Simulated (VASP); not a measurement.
Bulk C (diamond), without surfaces, strained as in a (001) film: the strain runs along an in-plane face diagonal of the cubic cell, not a cube edge. The in-plane axis perpendicular to it is held at its unstrained length, and the normal axis and ions are relaxed with PBEsol. Gaps from PBEsol in VASP (PAW), over mesh and path in the film cell's folded zone.

| strain (%) | gap (eV) |
|---|---|
| -1 | 3.952 |
| +1 | 3.811 |

Q: Take the line through the two rows and predict the gap at +2 %.

A: The slope is -0.071 eV per cent, which gives 3.881 + (-0.071)(+2) = 3.74 eV. The run gave 3.61 eV, -0.13 eV from the line, so the dependence isn't linear over this range; another valley or band may have taken over.

The compound is C in the diamond structure.
